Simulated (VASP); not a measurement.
All values below come from PBE GGA, VASP's PBE PAW potentials (set 64) (plane waves; VASP 6.6.1).

Input for VASP

KPOINTS:
```
Automatic mesh
0
Gamma
5 5 1
0 0 0
```

**INCAR**
```
! general
SYSTEM   =  MoSe2
PREC     =  Accurate
ENCUT    =  300
LREAL    =  .False.
LASPH    =  .True.

! electronic loop
EDIFF    =  1E-6
NELM     =  100
ALGO     =  Normal
LMAXMIX  =  4

! smearing
ISMEAR   =  -1
SIGMA    =  0.02

! functional
GGA      =  PE

! ions
ISIF     =  2

! output
LWAVE    =  .False.
LCHARG   =  .False.
```

POSCAR:
```
MoSe2
1
    1.6649040000    -2.8836990000     0.0000000000
    1.6649040000     2.8836990000     0.0000000000
    0.0000000000     0.0000000000    13.0864530000
Mo Se
2 4
Direct
  0.3124520000   0.6506870000   0.2506020000
  0.6434070000   0.3246690000   0.7507100000
  0.3657290000   0.6935730000   0.8769590000
  0.6811270000   0.3387950000   0.3808220000
  0.6767490000   0.3376010000   0.1177980000
  0.3205370000   0.6546760000   0.6231090000
```

POTCAR, in this order: Mo_sv Se (PBE.64 set). Program: vasp_std.

Output of the run:

File OUTCAR:
```
 ion  position               nearest neighbor table
   1  0.312  0.651  0.251-   4 2.49   5 2.53   4 2.60   5 2.62   4 2.62   5 2.64
   2  0.643  0.325  0.751-   3 2.46   3 2.50   6 2.52   6 2.55   6 2.57   3 2.66
   3  0.366  0.694  0.877-   2 2.46   2 2.50   2 2.66
   4  0.681  0.339  0.381-   1 2.49   1 2.60   1 2.62
   5  0.677  0.338  0.118-   1 2.53   1 2.62   1 2.64
   6  0.321  0.655  0.623-   2 2.52   2 2.55   2 2.57
  LATTYP: Found a hexagonal cell.
 ALAT       =     3.3298085909
 C/A-ratio  =     3.9300916683
 Subroutine PRICEL returns:
 Original cell was already a primitive cell.
 Subroutine GETGRP returns: Found  1 space group operations
The static configuration has the point symmetry C_1 .
The dynamic configuration has the point symmetry C_1 .
 Subroutine INISYM returns: Found  1 space group operations
 Subroutine IBZKPT returns following result:
 Found     13 irreducible k-points:

 Following reciprocal coordinates:
            Coordinates               Weight
  0.000000  0.000000  0.000000      1.000000
  0.200000 -0.000000  0.000000      2.000000
 -0.000000  0.200000  0.000000      2.000000
 -0.200000  0.200000  0.000000      2.000000
  0.400000 -0.000000  0.000000      2.000000
 -0.000000  0.400000  0.000000      2.000000
 -0.400000  0.400000  0.000000      2.000000
  0.200000  0.200000  0.000000      2.000000
 -0.200000  0.400000  0.000000      2.000000
 -0.400000  0.200000  0.000000      2.000000
  0.400000  0.200000  0.000000      2.000000
 -0.200000 -0.400000  0.000000      2.000000
  0.400000  0.400000  0.000000      2.000000
   k-points           NKPTS =     13   k-points in BZ     NKDIM =     13   number of bands    NBANDS=     31
   number of dos      NEDOS =    301   number of ions     NIONS =      6
   total plane-waves  NPLWV =  32000
   dimension x,y,z NGX =    20 NGY =   20 NGZ =   80
   dimension x,y,z NGXF=    40 NGYF=   40 NGZF=  160
   ions per type =               2   4
   PREC   = accura    normal or accurate (medium, high low for compatibility)
   ISTART =      0    job   : 0-new  1-cont  2-samecut
   ICHARG =      2    charge: 1-file 2-atom 10-const
   ISPIN  =      1    spin polarized calculation?
   LNONCOLLINEAR =      F non collinear calculations
   LSORBIT =      F    spin-orbit coupling
   INIWAV =      1    electr: 0-lowe 1-rand  2-diag
   ENCUT  =  300.0 eV  22.05 Ry    4.70 a.u.   4.70  4.70 18.48*2*pi/ulx,y,z
   NELM   =    100;   NELMIN=  2; NELMDL= -5     # of ELM steps
   EDIFF  = 0.1E-05   stopping-criterion for ELM
   LREAL  =      F    real-space projection
   NLSPLINE    = F    spline interpolate recip. space projectors
   LMAXMIX     =    4 max onsite mixed and CHGCAR
   VOSKOWN=      0    Vosko Wilk Nusair interpolation
   EDIFFG = 0.1E-04   stopping-criterion for IOM
   NSW    =      0    number of steps for IOM
   NBLOCK =      1;   KBLOCK =      1    inner block; outer block
   IBRION =     -1    ionic relax: 0-MD 1-quasi-New 2-CG
   NFREE  =      0    steps in history (QN), initial steepest desc. (CG)
   ISIF   =      2    stress and relaxation
   ISYM   =      2    0-nonsym 1-usesym 2-fastsym
   TEIN   =    0.0    initial temperature
   TEBEG  =    0.0;   TEEND  =   0.0 temperature during run
   SMASS  =  -3.00    Nose mass-parameter (am)
   PSTRESS=    0.0 pullay stress
   NELECT =      52.0000    total number of electrons
   EFERMI =   0.00;   METHOD = LEGACY
   ISMEAR =    -1;   SIGMA  =   0.02  broadening in eV -4-tet -1-fermi 0-gaus
   IALGO  =     38    algorithm
   LDIAG  =      T    sub-space diagonalisation (order eigenvalues)
   IMIX   =      4    mixing-type and parameters
     AMIX     =   0.40;   BMIX     =  1.00
     AMIX_MAG =   1.60;   BMIX_MAG =  1.00
     AMIN     =   0.10
   GGA     = PE    functional components
...
```

File OSZICAR:
```
       N       E                     dE             d eps       ncg     rms          rms(c)
DAV:   1     0.292119299476E+03    0.29212E+03   -0.22573E+04   990   0.102E+03
DAV:   2    -0.256276836738E+02   -0.31775E+03   -0.30979E+03  1006   0.298E+02
DAV:   3    -0.414100785221E+02   -0.15782E+02   -0.15601E+02  1017   0.579E+01
DAV:   4    -0.417478622524E+02   -0.33778E+00   -0.33633E+00  1022   0.776E+00
DAV:   5    -0.417553714121E+02   -0.75092E-02   -0.75051E-02  1012   0.106E+00    0.229E+01
DAV:   6    -0.405758261076E+02    0.11795E+01   -0.19835E+01   886   0.217E+01    0.771E+00
DAV:   7    -0.400424627817E+02    0.53336E+00   -0.13296E+01   889   0.157E+01    0.637E+00
DAV:   8    -0.396483029810E+02    0.39416E+00   -0.17922E+00  1023   0.639E+00    0.176E+00
DAV:   9    -0.396485573713E+02   -0.25439E-03   -0.19234E-01  1074   0.203E+00    0.801E-01
DAV:  10    -0.396444694934E+02    0.40879E-02   -0.27914E-02  1157   0.807E-01    0.508E-01
DAV:  11    -0.396434642499E+02    0.10052E-02   -0.12497E-02  1012   0.574E-01    0.927E-02
DAV:  12    -0.396435106332E+02   -0.46383E-04   -0.43714E-04   992   0.109E-01    0.417E-02
DAV:  13    -0.396435218307E+02   -0.11197E-04   -0.21938E-04  1085   0.727E-02    0.121E-02
DAV:  14    -0.396435309673E+02   -0.91367E-05   -0.21001E-05   939   0.239E-02    0.940E-03
DAV:  15    -0.396435326074E+02   -0.16401E-05   -0.58522E-06   946   0.111E-02    0.157E-03
DAV:  16    -0.396435328709E+02   -0.26343E-06   -0.17882E-07   599   0.231E-03
   1 F= -.39643533E+02 E0= -.39643533E+02  d E =-.695035E-10
```

**OUTCAR**
```
------------------------ aborting loop because EDIFF is reached ----------------------------------------
  FORCE on cell =-STRESS in cart. coord.  units (eV):
  Direction    XX          YY          ZZ          XY          YZ          ZX
  --------------------------------------------------------------------------------------
  Total       -0.8503420     -0.5135671     -0.3157445      0.1656127      0.1609076     -1.7651558
  in kB      -10.8420930     -6.5481214     -4.0258294      2.1116076      2.0516155    -22.5062200
  external PRESSURE =      -7.1386813 kB  Pullay stress =       0.0000000 kB
  volume of cell :      125.66
      direct lattice vectors                 reciprocal lattice vectors
     1.664904000 -2.883699000  0.000000000     0.300317616 -0.173388415  0.000000000
     1.664904000  2.883699000  0.000000000     0.300317616  0.173388415  0.000000000
     0.000000000  0.000000000 13.086453000     0.000000000  0.000000000  0.076414900
  FREE ENERGIE OF THE ION-ELECTRON SYSTEM (eV)
  ---------------------------------------------------
  free  energy   TOTEN  =       -39.6435328709 eV

  energy  without entropy=      -39.6435328708  energy(sigma->0) =      -39.64353287
```
(Selected blocks of OUTCAR.)

At this cut-off the stress carries a Pulay error, which pulls relaxed volumes low.

The structure is a typed MoSe2 crystal. The cell was not relaxed at this level, atoms are displaced from their ideal sites. The k-mesh is coarse (spacing up to 0.48 per Å, 2π included), so the numbers may not be converged in it.
